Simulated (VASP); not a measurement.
# C₂HBrCl₂: constrained RPA: how the levels kept from screening move one pair's Coulomb integrals

C₂HBrCl₂, molecule in box, 6 atoms in the cell. PBE, constrained RPA for the effective Coulomb interaction; PAW potentials Cl_GW, C_GW, Br_GW, H_GW (PBE set).

Room added around the molecule (Å): 8; Target states: HOMO and LUMO; Empty bands asked for: 395; Cutoff of the response function (eV): 80.

## Input

INCAR.step1:
```
SYSTEM = HC2BrCl2
ENCUT = 420
PREC = Accurate
ISMEAR = -1
SIGMA = 0.02
LASPH = .TRUE.
EDIFF = 1E-7
GGA = PE
ALGO = Normal
NELM = 150
LWAVE = .TRUE.
LCHARG = .FALSE.
```

INCAR.step2, as INCAR.step1 but for:
```
- NELM = 150
+ NELM = 40
+ NELMIN = 12
+ NBANDS = 410
+ LOPTICS = .TRUE.
```

INCAR.step3:
```
SYSTEM = HC2BrCl2
ENCUT = 420
PREC = Accurate
ISMEAR = -1
SIGMA = 0.02
LASPH = .TRUE.
GGA = PE
ALGO = CRPA
NBANDS = 412
ENCUTGW = 80
PRECFOCK = Fast
LOCALIZED_BASIS = BLOCH
LWAVE = .FALSE.
LCHARG = .FALSE.
NTARGET_STATES = 15 16
```

INCAR.step4, as INCAR.step3 but for:
```
+ NCRPA_BANDS = 15 16
```

INCAR.step5 to INCAR.step6 change the same tag again: NCRPA_BANDS = 14 15 16 17, 13 14 15 16 17 18.

KPOINTS:
```
k-points
0
Gamma
  1 1 1
```

POSCAR:
```
HC2BrCl2
1.0
   10.1200000000      0.0000000000      0.0000000000
    0.0000000000     11.9500000000      0.0000000000
    0.0000000000      0.0000000000     10.8500000000
Cl C Br H
2 2 1 1
Direct
    0.5221442700      0.3348619200      0.6147188900
    0.3952964400      0.4424351500      0.3684792600
    0.5440612700      0.4704016800      0.5707188900
    0.4917094900      0.5142594200      0.4693640500
    0.5235573200      0.6651380800      0.4312258000
    0.6047035600      0.5203347300      0.6315207400
```

Commands (each step's output is kept before the next begins):
```
cat potpaw_PBE.64/Cl_GW/POTCAR potpaw_PBE.64/C_GW/POTCAR potpaw_PBE.64/Br_GW/POTCAR potpaw_PBE.64/H_GW/POTCAR > POTCAR
cp INCAR.step1 INCAR
mpirun -np 4 vasp_std > vasp.out
cp INCAR.step2 INCAR
mpirun -np 4 vasp_std > vasp.out
cp INCAR.step3 INCAR
mpirun -np 4 vasp_std > vasp.out
rm WFULL*.tmp
cp INCAR.step4 INCAR
mpirun -np 4 vasp_std > vasp.out
rm WFULL*.tmp
cp INCAR.step5 INCAR
mpirun -np 4 vasp_std > vasp.out
rm WFULL*.tmp
cp INCAR.step6 INCAR
mpirun -np 4 vasp_std > vasp.out
```

## Result

- Smallest screened Coulomb mean in the table (eV): 5.89
- Largest (eV): 5.95

The same integrals with different levels kept from screening:

| Transitions left out of the screening | Number of target states | Screened Coulomb mean (eV) | Screened exchange between states (eV) | Bare exchange between states (eV) |
|---|---|---|---|---|
| nothing | 2 | 5.89 | 0.16 | 0.25 |
| HOMO and LUMO (bands 15 to 16) | 2 | 5.89 | 0.18 | 0.25 |
| HOMO-1 to LUMO+1 (bands 14 to 17) | 2 | 5.94 | 0.18 | 0.25 |
| HOMO-2 to LUMO+2 (bands 13 to 18) | 2 | 5.95 | 0.18 | 0.25 |

Target levels:

| Band | Energy (eV) | Occupation |
|---|---|---|
| 15 | -5.60 | 1.00 |
| 16 | -1.33 | 0.00 |

Limits: another level lies only 0.06 eV from the targets, so small changes of the settings can swap it in.

VASP 6.6.1 took 382 s on 4 cores (Intel Xeon Platinum 8259CL @ 2.50GHz (Skylake/Cascade Lake)), a shared host.
